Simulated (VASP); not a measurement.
The cell holds one CdF₂ (fluorite) (111) slab, with vacuum along c, ions free to move until forces fall under 0.03 eV/Å, no reconstruction beyond this cell, dipole correction on. Ionisation potential and electron affinity count from the cell's own band edges, surface states included.

Here is the system:

```yaml
crystal:
  lattice:
    - [3.88115, 0.00000, 0.00000]
    - [-1.94058, 3.36117, 0.00000]
    - [0.00000, 0.00000, 31.11962]
  atoms:
    - { symbol: F, position: [0.00000, 0.00000, 0.27074] }
    - { symbol: F, position: [0.66667, 0.33333, 0.37272] }
    - { symbol: F, position: [0.33333, 0.66667, 0.32173] }
    - { symbol: F, position: [0.33333, 0.66667, 0.47452] }
    - { symbol: F, position: [0.00000, 0.00000, 0.42358] }
    - { symbol: F, position: [0.00000, 0.00000, 0.57642] }
    - { symbol: F, position: [0.66667, 0.33333, 0.52548] }
    - { symbol: F, position: [0.66667, 0.33333, 0.67827] }
    - { symbol: F, position: [0.33333, 0.66667, 0.62728] }
    - { symbol: F, position: [0.00000, 0.00000, 0.72926] }
    - { symbol: Cd, position: [0.66667, 0.33333, 0.29640] }
    - { symbol: Cd, position: [0.33333, 0.66667, 0.39819] }
    - { symbol: Cd, position: [0.00000, 0.00000, 0.50000] }
    - { symbol: Cd, position: [0.66667, 0.33333, 0.60181] }
    - { symbol: Cd, position: [0.33333, 0.66667, 0.70360] }
```

All values below come from PBE GGA, VASP's PBE PAW potentials (set 64) (plane waves; VASP). Run with 450 eV cut-off, 6×6×1 Γ-centred mesh, Gaussian smearing of 0.050 eV, potentials F Cd.

Slab and bulk use different k-meshes, so the surface energy is good to a few per cent at best.

```
Quantity                 Result
--------------------  ---------
surface energy        0.32 J/m²
ionisation potential    8.26 eV
electron affinity       5.25 eV
```

The cell is a thin slab with vacuum, built from CdF2 (fluorite): (111) face.
